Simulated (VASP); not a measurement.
# NaSr3 (Fm-3m) in VASP: a series of runs

The runs below take NaSr3 through single point, with PBEsol.

Program: VASP 6.6.1. These are calculated values, not measurements. Logs are shortened: lines on timing, memory, paths and dates and some standing lists are left out, and cuts for length are marked.

## Step 1: The cell of the first run

The structure is cubic, space group Fm-3m (No. 225). Conventional cell: a = 9.182 Å, b = 9.182 Å, c = 9.182 Å, α = 90.00°, β = 90.00°, γ = 90.00°. Within 5.2 Å of Na (site symmetry m-3m) lie 14 Sr at 3.98 to 4.59 Å. Sr (site symmetry m-3m) has 8 Sr at 3.98 Å and 6 Na at 4.59 Å within 5.2 Å. Sr (site symmetry -43m) has 4 Na at 3.98 Å and 10 Sr at 3.98 to 4.59 Å within 5.2 Å.

## Step 2: Single point, PBEsol

Contents of INCAR:

```
ALGO = Normal
EDIFF = 1E-6
ENCUT = 520
GGA = PS
ISIF = 2
ISMEAR = 0
LASPH = T
LCHARG = F
LREAL = F
LWAVE = F
NBANDS = 26
NELM = 100
PREC = Accurate
SIGMA = 0.1
```

Contents of KPOINTS:

```
k-points
0
Gamma
  5 5 5
```

Contents of POSCAR:

```
NaSr3
1.0
    0.0000000000      4.5911058454      4.5911058454
    4.5911058454      0.0000000000      4.5911058454
    4.5911058454      4.5911058454      0.0000000000
Na Sr
1 3
Direct
    0.0000000000      0.0000000000      0.0000000000
    0.5000000000      0.5000000000      0.5000000000
    0.2500000000      0.2500000000      0.2500000000
    0.7500000000      0.7500000000      0.7500000000
```

Potentials or basis: VASP PAW PBE potentials, release 64 (Na_pv, Sr_sv).

Started as:

```sh
$ cat potpaw_PBE.64/Na_pv/POTCAR potpaw_PBE.64/Sr_sv/POTCAR > POTCAR
$ mpirun -np 1 vasp_std > vasp.out
```

OUTCAR:

```text
EDIFF = 1E-6
   ENCUT = 520
   GGA = PS
   ISIF = 2
   ISMEAR = 0
   LASPH = T
   LREAL = F
   NELM = 100
   PREC = Accurate

 ion  position               nearest neighbor table
   1  0.000  0.000  0.000-
   2  0.500  0.500  0.500-   3 3.98   3 3.98   3 3.98   4 3.98   4 3.98   4 3.98   4 3.98   3 3.98

   3  0.250  0.250  0.250-   2 3.98   2 3.98   2 3.98   2 3.98   4 4.59   4 4.59   4 4.59   4 4.59
                             4 4.59   4 4.59
   4  0.750  0.750  0.750-   2 3.98   2 3.98   2 3.98   2 3.98   3 4.59   3 4.59   3 4.59   3 4.59
                             3 4.59   3 4.59

  LATTYP: Found a face centered cubic cell.
 ALAT       =     9.1822116908

  Lattice vectors:

 A1 = (   0.0000000000,   4.5911058454,   4.5911058454)
 A2 = (   4.5911058454,   0.0000000000,   4.5911058454)
 A3 = (   4.5911058454,   4.5911058454,   0.0000000000)

Analysis of symmetry for initial positions (statically):
=====================================================================
 Subroutine PRICEL returns:
 Original cell was already a primitive cell.

 Routine SETGRP: Setting up the symmetry group for a
 face centered cubic supercell.

 Subroutine GETGRP returns: Found 48 space group operations
 (whereof 48 operations were pure point group operations)
 out of a pool of 48 trial point group operations.

The static configuration has the point symmetry O_h .

Analysis of symmetry for dynamics (positions and initial velocities):
=====================================================================
 Subroutine PRICEL returns:
 Original cell was already a primitive cell.

 Routine SETGRP: Setting up the symmetry group for a
 face centered cubic supercell.

 Subroutine GETGRP returns: Found 48 space group operations
 (whereof 48 operations were pure point group operations)
 out of a pool of 48 trial point group operations.

The dynamic configuration has the point symmetry O_h .

 Subroutine INISYM returns: Found 48 space group operations
 (whereof 48 operations are pure point group operations),
 and found     1 'primitive' translations

----------------------------------------------------------------------------------------

                                     Primitive cell

  volume of cell :     193.5450

  direct lattice vectors                    reciprocal lattice vectors
     0.000000000  4.591105845  4.591105845    -0.108906224  0.108906224  0.108906224
     4.591105845  0.000000000  4.591105845     0.108906224 -0.108906224  0.108906224
     4.591105845  4.591105845  0.000000000     0.108906224  0.108906224 -0.108906224

  length of vectors
     6.492804153  6.492804153  6.492804153     0.188631113  0.188631113  0.188631113

  position of ions in fractional coordinates (direct lattice)
     0.000000000  0.000000000  0.000000000
     0.500000000  0.500000000  0.500000000
     0.250000000  0.250000000  0.250000000
     0.750000000  0.750000000  0.750000000

  ion indices of the primitive-cell ions
   primitive index   ion index
                 1           1
                 2           2
                 3           3
                 4           4

----------------------------------------------------------------------------------------

 KPOINTS: k-points

Automatic generation of k-mesh.
 Grid dimensions read from file:
 generate k-points for:    5    5    5

 Generating k-lattice:

  Cartesian coordinates                     Fractional coordinates (reciprocal lattice)
    -0.021781245  0.021781245  0.021781245     0.200000000  0.000000000  0.000000000
     0.021781245 -0.021781245  0.021781245     0.000000000  0.200000000  0.000000000
     0.021781245  0.021781245 -0.021781245     0.000000000  0.000000000  0.200000000

  Length of vectors
     0.037726223  0.037726223  0.037726223

  Shift w.r.t. Gamma in fractional coordinates (k-lattice)
     0.000000000  0.000000000  0.000000000

 Subroutine IBZKPT returns following result:
 ===========================================

 Found     10 irreducible k-points:

 Following reciprocal coordinates:
            Coordinates               Weight
  0.000000  0.000000  0.000000      1.000000
  0.200000  0.000000  0.000000      8.000000
  0.400000  0.000000  0.000000      8.000000
  0.200000  0.200000  0.000000      6.000000
  0.400000  0.200000  0.000000     24.000000
 -0.400000  0.200000  0.000000     24.000000
 -0.200000  0.200000  0.000000     12.000000
  0.400000  0.400000  0.000000      6.000000
 -0.400000  0.400000  0.000000     12.000000
 -0.400000  0.400000  0.200000     24.000000
   k-points           NKPTS =     10   k-points in BZ     NKDIM =     10   number of bands    NBANDS=     26
   number of dos      NEDOS =    301   number of ions     NIONS =      4
   total plane-waves  NPLWV = 110592
   dimension x,y,z NGX =    48 NGY =   48 NGZ =   48
   dimension x,y,z NGXF=    96 NGYF=   96 NGZF=   96
   ions per type =               1   3
   NGX,Y,Z   is equivalent  to a cutoff of  12.29, 12.29, 12.29 a.u.
   NGXF,Y,Z  is equivalent  to a cutoff of  24.58, 24.58, 24.58 a.u.
 SYSTEM =  unknown system
   PREC   = accura    normal or accurate (medium, high low for compatibility)
   ISTART =      0    job   : 0-new  1-cont  2-samecut
   ICHARG =      2    charge: 1-file 2-atom 10-const
   ISPIN  =      1    spin polarized calculation?
   LNONCOLLINEAR =      F non collinear calculations
   LSORBIT =      F    spin-orbit coupling
   LASPH  =      T    aspherical Exc in radial PAW
   ENCUT  =  520.0 eV  38.22 Ry    6.18 a.u.  12.07 12.07 12.07*2*pi/ulx,y,z
   NELM   =    100;   NELMIN=  2; NELMDL= -5     # of ELM steps
   EDIFF  = 0.1E-05   stopping-criterion for ELM
   LREAL  =      F    real-space projection
   EDIFFG = 0.1E-04   stopping-criterion for IOM
   NSW    =      0    number of steps for IOM
   IBRION =     -1    ionic relax: 0-MD 1-quasi-New 2-CG
   NFREE  =      0    steps in history (QN), initial steepest desc. (CG)
   ISIF   =      2    stress and relaxation
   ISYM   =      2    0-nonsym 1-usesym 2-fastsym
   POTIM  = 0.5000    time-step for ionic-motion
   TEBEG  =    0.0;   TEEND  =   0.0 temperature during run
   PSTRESS=    0.0 pullay stress
   NELECT =      37.0000    total number of electrons
   NUPDOWN=      -1.0000    fix difference up-down
   EMIN   =  10.00;   EMAX   =-10.00  energy-range for DOS
   EFERMI =   0.00;   METHOD = LEGACY
   ISMEAR =     0;   SIGMA  =   0.10  broadening in eV -4-tet -1-fermi 0-gaus
   EFERMI_NEDOS =   21; number of points for ismear=-14 and -15
   IALGO  =     38    algorithm
   IMIX   =      4    mixing-type and parameters
     AMIX     =   0.40;   BMIX     =  1.00
     AMIX_MAG =   1.60;   BMIX_MAG =  1.00
  volume/ion in A,a.u.               =      48.39       326.53
  Fermi-wavevector in a.u.,A,eV,Ry     =   0.943079  1.782161 12.100996  0.889398
  Thomas-Fermi vector in A             =   2.070751
   LORBIT       =      0    0 simple, 1 ext, 2 COOP (PROOUT), +10 PAW based schemes
   GGA     = PS    functional components
   LHFCALC =     F    Hartree Fock is set to
   AEXX    =    0.0000 exact exchange contribution
   IVDW    =     0    specifies the selected vdW correction
   LEPSILON=     F    determine dielectric tensor
   LRPA    =     F    only Hartree local field effects (RPA)
 non-spin polarized calculation
 Gauss-broadening in eV      SIGMA  =   0.10
  energy-cutoff  :      520.00
  volume of cell :      193.54
 maximum number of plane-waves:      5222
   NGX = 25   NGY = 25   NGZ = 25

 number of electron      36.9999995 magnetization

 Free energy of the ion-electron system (eV)
  ---------------------------------------------------
  ext. energy  EPLUGINS =         0.00000000
  ---------------------------------------------------
  free energy    TOTEN  =        -6.66645701 eV

  energy without entropy =       -6.65239763  energy(sigma->0) =       -6.65942732

 E-fermi :   1.4109     XC(G=0):  -7.3937

 val. band max:        1.3505799575   @ k =  -0.4000   0.2000   0.0000
 cond. band min:       1.5165155551   @ k =  -0.2000   0.2000   0.0000
 fundamental gap:      0.1659355976
 Fermi energy:         1.4109489877

 k-point     1 :       0.0000    0.0000    0.0000
  band No.  band energies     occupation
      1     -35.1501      2.00000
      2     -35.1398      2.00000
      3     -35.0895      2.00000
      4     -22.8655      2.00000
      5     -22.8655      2.00000
      6     -22.8655      2.00000
[... 18 lines left out ...]
     25       4.5378      0.00000
     26       4.7976      0.00000

 k-point     2 :       0.2000    0.0000    0.0000
  band No.  band energies     occupation
      1     -35.1484      2.00000
      2     -35.1403      2.00000
      3     -35.0907      2.00000
      4     -22.8655      2.00000
      5     -22.8655      2.00000
      6     -22.8655      2.00000
[... 18 lines left out ...]
     25       4.0825      0.00000
     26       4.3967      0.00000

 k-point     3 :       0.4000    0.0000    0.0000
  band No.  band energies     occupation
      1     -35.1449      2.00000
      2     -35.1416      2.00000
      3     -35.0929      2.00000
      4     -22.8655      2.00000
      5     -22.8655      2.00000
      6     -22.8655      2.00000
[... 18 lines left out ...]
     25       2.9876      0.00000
     26       3.7382      0.00000

 k-point     4 :       0.2000    0.2000    0.0000
  band No.  band energies     occupation
      1     -35.1479      2.00000
      2     -35.1404      2.00000
      3     -35.0912      2.00000
      4     -22.8655      2.00000
      5     -22.8655      2.00000
      6     -22.8655      2.00000
[... 18 lines left out ...]
     25       4.2321      0.00000
     26       4.2326      0.00000
[... 90 lines left out ...]
      1     -35.1439      2.00000
      2     -35.1413      2.00000
      3     -35.0942      2.00000
      4     -22.8655      2.00000
      5     -22.8655      2.00000
      6     -22.8655      2.00000
[... 18 lines left out ...]
     25       3.7233      0.00000
     26       3.7534      0.00000

 k-point     9 :      -0.4000    0.4000    0.0000
  band No.  band energies     occupation
      1     -35.1428      2.00000
      2     -35.1418      2.00000
      3     -35.0947      2.00000
      4     -22.8655      2.00000
      5     -22.8655      2.00000
      6     -22.8655      2.00000
[... 18 lines left out ...]
     25       3.1242      0.00000
     26       3.5116      0.00000

 k-point    10 :      -0.4000    0.4000    0.2000
  band No.  band energies     occupation
      1     -35.1431      2.00000
      2     -35.1419      2.00000
      3     -35.0944      2.00000
      4     -22.8655      2.00000
      5     -22.8655      2.00000
      6     -22.8655      2.00000
[... 18 lines left out ...]
     25       3.2885      0.00000
     26       3.5767      0.00000

------------------------ aborting loop because EDIFF is reached ----------------------------------------

  FORCE on cell =-STRESS in cart. coord.  units (eV):
  Direction    XX          YY          ZZ          XY          YZ          ZX
  --------------------------------------------------------------------------------------
  -------------------------------------------------------------------------------------
  Total        0.3239594      0.3239594      0.3239594      0.0000000      0.0000000      0.0000000
  in kB        2.6817557      2.6817557      2.6817557      0.0000000      0.0000000      0.0000000
  external PRESSURE =       2.6817557 kB  Pullay stress =       0.0000000 kB

 VOLUME and BASIS-vectors are now :
 -----------------------------------------------------------------------------
  energy-cutoff  :      520.00
  volume of cell :      193.54
      direct lattice vectors                 reciprocal lattice vectors
     0.000000000  4.591105845  4.591105845    -0.108906224  0.108906224  0.108906224
     4.591105845  0.000000000  4.591105845     0.108906224 -0.108906224  0.108906224
     4.591105845  4.591105845  0.000000000     0.108906224  0.108906224 -0.108906224

 POSITION                                       TOTAL-FORCE (eV/Angst)
 -----------------------------------------------------------------------------------
      0.00000      0.00000      0.00000         0.000000     -0.000000     -0.000000
      4.59111      4.59111      4.59111         0.000000     -0.000000     -0.000000
      2.29555      2.29555      2.29555         0.000000     -0.000000      0.000000
      6.88666      6.88666      6.88666        -0.000000      0.000000     -0.000000
 -----------------------------------------------------------------------------------
    total drift:                               -0.000000     -0.000000     -0.000000

  FREE ENERGIE OF THE ION-ELECTRON SYSTEM (eV)
  ---------------------------------------------------
  free  energy   TOTEN  =        -6.6664570075 eV

  energy  without entropy=       -6.6523976261  energy(sigma->0) =       -6.65942732
```

It took 25 s on 1 thread of Intel Xeon 6975P-C (Granite Rapids), shared host; peak memory 0.32 GiB.

Results:

* Free energy: -6.6665 eV
* Pressure: 0.3 GPa
* Band gap on the k mesh: zero (an odd number of electrons rules out a gap without spin polarisation)

Levels at points of the mesh, in eV from the Fermi level:
```tsv
k point	band 14	band 15	band 16	band 17	band 18	band 19	band 20	band 21	band 22	band 23
(0.00, 0.00, 0.00)	-18.45	-18.45	-3.65	0.19	0.19	0.32	0.32	0.32	0.87	0.87
```

Caveat: the PAW data sets were made with another functional, which shifts forces and pressure a little.

## Step 3: Single point, PBEsol

This run uses another cell than the first one, of 49.37 Å³/atom.

Contents of INCAR:

```
SYSTEM = NaSr3
PREC = Accurate ; ENCUT = 520
EDIFF = 1E-7 ; ISMEAR = 0
SIGMA = 0.1 ; LREAL = .FALSE.
LASPH = .TRUE. ; NELM = 80
ALGO = Normal ; ISIF = 2
LWAVE = .FALSE. ; LCHARG = .TRUE.
GGA = PS ; LELF = .TRUE.
LVHAR = .TRUE. ; NBANDS = 26
```

Contents of KPOINTS:

```
Automatic mesh
0
G
  5 5 5
  0 0 0
```

Contents of POSCAR:

```
NaSr3
1.0
    0.0000000000      4.6221277719      4.6221277719
    4.6221277719      0.0000000000      4.6221277719
    4.6221277719      4.6221277719      0.0000000000
Na Sr
1 3
Direct
    0.0000000000      0.0000000000      0.0000000000
    0.5000000000      0.5000000000      0.5000000000
    0.2500000000      0.2500000000      0.2500000000
    0.7500000000      0.7500000000      0.7500000000
```

Potentials or basis: VASP PAW PBE potentials, release 64 (Na_pv, Sr_sv).

Started as:

```sh
$ cat potpaw_PBE.64/Na_pv/POTCAR potpaw_PBE.64/Sr_sv/POTCAR > POTCAR
$ mpirun -np 1 vasp_std > vasp.out
```

It took 38 s on 1 thread of Intel Xeon 6975P-C (Granite Rapids), shared host; peak memory 0.34 GiB.

It converged, with:

```
Free energy            : -6.6703 eV
Pressure               : 0.0 GPa
Band gap on the k mesh : zero (an odd number of electrons rules out a gap without spin polarisation)
```

Levels at points of the mesh, in eV from the Fermi level:
```tsv
k point	band 14	band 15	band 16	band 17	band 18	band 19	band 20	band 21	band 22	band 23
(0.00, 0.00, 0.00)	-18.49	-18.49	-3.62	0.21	0.21	0.32	0.32	0.32	0.86	0.86
```

Caveat: the PAW data sets were made with another functional, which shifts forces and pressure a little.

## Step 4: Single point, PBEsol

This run uses another cell than the first one, of 50.36 Å³/atom.

Contents of INCAR:

```
PREC = Accurate
ENCUT = 520
EDIFF = 1E-7
ISMEAR = 0
SIGMA = 0.1
LREAL = F
LASPH = T
NELM = 100
ALGO = Normal
ISIF = 2
LWAVE = F
LCHARG = F
GGA = PS
NBANDS = 26
```

Contents of KPOINTS:

```
regular mesh
0
Gamma
  5 5 5
```

Contents of POSCAR:

```
NaSr3
1.0
    0.0000000000      4.6527387817      4.6527387817
    4.6527387817      0.0000000000      4.6527387817
    4.6527387817      4.6527387817      0.0000000000
Na Sr
1 3
Direct
    0.0000000000      0.0000000000      0.0000000000
    0.5000000000      0.5000000000      0.5000000000
    0.2500000000      0.2500000000      0.2500000000
    0.7500000000      0.7500000000      0.7500000000
```

Started as:

```sh
$ cat potpaw_PBE.64/Na_pv/POTCAR potpaw_PBE.64/Sr_sv/POTCAR > POTCAR
$ mpirun -np 1 vasp_std > vasp.out
```

Run time: 34 s. Hardware: 1 thread of Intel Xeon 6975P-C (Granite Rapids), shared host; peak memory 0.35 GiB.

The run converged. Its results:

```
Free energy            : -6.6683 eV
Pressure               : -0.2 GPa
Band gap on the k mesh : zero (an odd number of electrons rules out a gap without spin polarisation)
```

Levels at points of the mesh, in eV from the Fermi level:
```csv
k point,band 16,band 17,band 18,band 19,band 20,band 21
"(0.00, 0.00, 0.00)",-3.59,0.23,0.23,0.32,0.32,0.32
```

Caveat: the PAW data sets were made with another functional, which shifts forces and pressure a little.

## Step 5: Overview

| cell | gap on the mesh (eV) | pressure (GPa) |
| --- | --- | --- |
| a = 6.493 Å, angles 60.0°, 4 atoms | none | 0.3 |
| a = 6.537 Å, angles 60.0°, 4 atoms | none | 0.0 |
| a = 6.580 Å, angles 60.0°, 4 atoms | none | -0.2 |

Alike in all rows: task single point; level PBEsol; potentials or basis VASP PAW PBE potentials, release 64 (Na_pv, Sr_sv); no spin polarisation; k mesh 5 × 5 × 5; cutoff (eV) 520; smearing gaussian 0.1 eV.

Caveats: the PAW data sets were made with another functional, which shifts forces and pressure a little.

Absolute energies hang on the potentials; compare differences alone.
